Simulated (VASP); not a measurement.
VASP runs on Y (atoms displaced from the space group 194 structure) share one base input (PBE GGA, plane waves, VASP's PBE PAW potentials (set 64)) and change the settings named in each case.

### INCAR
```
ALGO=Normal
EDIFF=1E-6
ENCUT=300
GGA=PE
ISIF=2
ISMEAR=-1
LASPH=.True.
LCHARG=.False.
LMAXMIX=4
LREAL=.False.
LWAVE=.False.
NELM=100
PREC=Accurate
SIGMA=0.1
SYSTEM=Y
```

**KPOINTS**
```
K-points
0
Gamma
  6 6 2
```

**POSCAR**
```
Y
1.0
  3.6212220000   0.0000000000   0.0000000000
 -1.8106110000   3.1360700000   0.0000000000
  0.0000000000   0.0000000000  11.6513050000
Y
4
direct
  0.0024690000  -0.0142160000   0.0069120000
  0.0165070000   0.0102340000   0.5011750000
  0.3292570000   0.6505600000   0.2363430000
  0.6517670000   0.3534210000   0.7555700000
```

POTCAR, in this order: Y_sv (PBE.64 set). Program: vasp_std.

| change | E(σ→0) (eV/atom) | pressure (GPa) | largest force (eV/Å) | −TS (eV) |
|---|---|---|---|---|
| base run | -6.4019 | -0.67 | 0.737 | -0.2133 |
| GGA removed, POTCAR Y_sv (LDA.64 set) | -6.8812 | -4.30 | 0.624 | -0.2085 |
| GGA_COMPAT = .FALSE., LNONCOLLINEAR = .TRUE., LSORBIT = .TRUE., MAGMOM = 0.0 0.0 0.0 0.0 0.0 0.0 0.0 0.0 0.0 0.0 0.0 0.0, program vasp_ncl | -6.4508 | -0.69 | 0.736 | -0.2133 |
| KPOINTS 4×4×1 Γ-centred mesh | -6.3921 | 0.07 | 0.700 | -0.1915 |
 Energies of different potentials or functionals have different zeros.  At 300 eV the pressure can carry a Pulay error.

Left out are runs that ran out of time, are held back, or changed the cell or the kind of run, fixed moments of cells without a moment, rows past the twelfth, gaps on odd meshes, pressures of charged cells and columns that move by less than the noise.

The structure was generated: Y was put into an ordered model structure, which need not be its known phase. The cell was not relaxed at this level, its atoms were moved at random.
